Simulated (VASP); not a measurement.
All values below come from HSE06 screened hybrid, VASP's PBE PAW potentials (set 64) (plane waves; VASP).

A VASP calculation is set up with these files.

### KPOINTS
```
Regular mesh
0
G
2 2 2
```

**POSCAR**
```
Zr
1.0
  1.6150000000  -2.7972620000   0.0000000000
  1.6150000000   2.7972620000   0.0000000000
  0.0000000000   0.0000000000   5.1500000000
Zr
2
Cartesian
  1.6150000000   0.9324225315   1.2875000000
  1.6150000000  -0.9324225315   3.8625000000
```

**INCAR**
```
AEXX = 0.25
ALGO = Normal
EDIFF = 1E-6
ENCUT = 400
GGA = PE
HFSCREEN = 0.2
ISIF = 2
ISMEAR = 1
ISYM = 3
LASPH = .True.
LCHARG = .False.
LHFCALC = .True.
LMAXMIX = 4
LREAL = .False.
LWAVE = .False.
NELM = 100
PREC = Accurate
PRECFOCK = Fast
SIGMA = 0.1
SYSTEM = Zr
```

POTCAR, in this order: Zr_sv (PBE.64 set). Program: vasp_std.

The run wrote:

OSZICAR:
```
       N       E                     dE             d eps       ncg     rms          rms(c)
DAV:   1    -0.124512989381E+04   -0.12451E+04   -0.12492E+04   128   0.123E+03
DAV:   2    -0.143757223080E+04   -0.19244E+03   -0.19121E+03   152   0.378E+02
DAV:   3    -0.145246151776E+04   -0.14889E+02   -0.14769E+02   248   0.722E+01
DAV:   4    -0.145267507625E+04   -0.21356E+00   -0.21364E+00   144   0.108E+01
DAV:   5    -0.220347814896E+02    0.14306E+04   -0.66448E+00   160   0.263E+01    0.181E+01
DAV:   6    -0.213527244343E+02    0.68206E+00   -0.50344E-01   128   0.731E+00    0.870E+00
DAV:   7    -0.211345478978E+02    0.21818E+00   -0.43456E-01   136   0.552E+00    0.338E+00
DAV:   8    -0.211030433270E+02    0.31505E-01   -0.14709E-01   192   0.273E+00    0.132E+00
DAV:   9    -0.210977931067E+02    0.52502E-02   -0.28088E-02   168   0.107E+00    0.645E-01
DAV:  10    -0.210968506899E+02    0.94242E-03   -0.53782E-03   152   0.517E-01    0.394E-01
DAV:  11    -0.210967018913E+02    0.14880E-03   -0.11732E-03   184   0.285E-01    0.248E-01
DAV:  12    -0.210967151119E+02   -0.13221E-04   -0.33171E-04   192   0.168E-01    0.150E-01
DAV:  13    -0.210967473735E+02   -0.32262E-04   -0.95851E-05   192   0.967E-02    0.911E-02
DAV:  14    -0.210967694170E+02   -0.22044E-04   -0.28141E-05   176   0.546E-02    0.559E-02
DAV:  15    -0.210967818396E+02   -0.12423E-04   -0.87746E-06   176   0.306E-02    0.347E-02
DAV:  16    -0.210967885663E+02   -0.67266E-05   -0.24928E-06   104   0.175E-02    0.217E-02
DAV:  17    -0.210967921690E+02   -0.36028E-05   -0.14716E-06    96   0.134E-02    0.138E-02
DAV:  18    -0.210967942214E+02   -0.20524E-05   -0.65158E-07   104   0.821E-03    0.837E-03
DAV:  19    -0.210967954181E+02   -0.11967E-05   -0.45381E-07    96   0.657E-03    0.534E-03
DAV:  20    -0.210967961392E+02   -0.72108E-06   -0.26106E-07    96   0.405E-03
   1 F= -.21096796E+02 E0= -.21093764E+02  d E =-.909771E-02
```

File OUTCAR:
```
------------------------ aborting loop because EDIFF is reached ----------------------------------------
  FORCE on cell =-STRESS in cart. coord.  units (eV):
  Direction    XX          YY          ZZ          XY          YZ          ZX
  --------------------------------------------------------------------------------------
  Total       -7.9054711     -7.9054708      8.8966214      0.0000000     -0.0000000     -0.0000000
  in kB     -272.2045871   -272.2045765    306.3323027      0.0000000     -0.0000000     -0.0000000
  external PRESSURE =     -79.3589536 kB  Pullay stress =       0.0000000 kB
  volume of cell :       46.53
      direct lattice vectors                 reciprocal lattice vectors
     1.615000000 -2.797262000  0.000000000     0.309597523 -0.178746217  0.000000000
     1.615000000  2.797262000  0.000000000     0.309597523  0.178746217  0.000000000
     0.000000000  0.000000000  5.150000000     0.000000000  0.000000000  0.194174757
 POSITION                                       TOTAL-FORCE (eV/Angst)
 -----------------------------------------------------------------------------------
      1.61500      0.93242      1.28750         0.000000      0.000000      0.000000
      1.61500     -0.93242      3.86250        -0.000000     -0.000000     -0.000000
 -----------------------------------------------------------------------------------
    total drift:                                0.000002     -0.000002     -0.000005
  FREE ENERGIE OF THE ION-ELECTRON SYSTEM (eV)
  ---------------------------------------------------
  free  energy   TOTEN  =       -21.0967961392 eV

  energy  without entropy=      -21.0876984297  energy(sigma->0) =      -21.09376357

  exchange ACFDT corr.  =         0.00000000  see jH, gK, PRB 81, 115126
```
(Selected blocks of OUTCAR.)

### OUTCAR
```
 val. band max:        9.6832033896   @ k =   0.0000   0.0000   0.0000

 cond. band min:       9.9695818844   @ k =   0.5000  -0.0000   0.0000


 Fermi energy:         9.9495486285

 k-point     1 :       0.0000    0.0000    0.0000
  band No.  band energies     occupation
      1     -43.5333      2.00000
      2     -43.3633      2.00000
      3     -20.6635      2.00000
      4     -19.7798      2.00000
      5     -19.7795      2.00000
      6     -19.6340      2.00000
      7     -19.6338      2.00000
      8     -19.5482      2.00000
      9       2.3306      2.00000
     10       5.2812      2.00000
     11       9.6832      2.00108
     12      10.2755     -0.00004
     13      10.4242     -0.00000
     14      10.4244     -0.00000
     15      11.1579     -0.00000
     16      11.1580     -0.00000

 k-point     2 :       0.5000   -0.0000    0.0000
  band No.  band energies     occupation
      1     -43.3743      2.00000
      2     -43.3195      2.00000
      3     -20.5980      2.00000
      4     -20.4093      2.00000
      5     -20.1373      2.00000
      6     -19.9934      2.00000
      7     -19.7850      2.00000
      8     -19.7443      2.00000
      9       5.8760      2.00000
     10       5.9696      2.00000
     11       6.4825      2.00000
     12       8.3952      2.00000
     13       9.9696      0.66836
     14      10.2024     -0.00204
     15      10.8407     -0.00000
     16      14.7548      0.00000

 k-point     3 :       0.0000    0.0000    0.5000
  band No.  band energies     occupation
      1     -43.4491      2.00000
      2     -43.4491      2.00000
      3     -20.1165      2.00000
      4     -20.1165      2.00000
      5     -19.7070      2.00000
      6     -19.7070      2.00000
      7     -19.7068      2.00000
      8     -19.7068      2.00000
      9       4.2305      2.00000
     10       4.2305      2.00000
     11       8.8109      2.00000
     12       8.8109      2.00000
     13      10.3530     -0.00000
...
```

The compound is Zr in the hcp structure. The cell was not relaxed at this level. The k-mesh is coarse (spacing up to 1.12 per Å, 2π included), far too coarse for a metal. The separation between the printed band edges is an artefact of it, as hcp Zr has no gap. So are most of the large stresses of opposite sign in the plane and along c, since the cell is close to the equilibrium one. The total energy isn't converged in the mesh either.
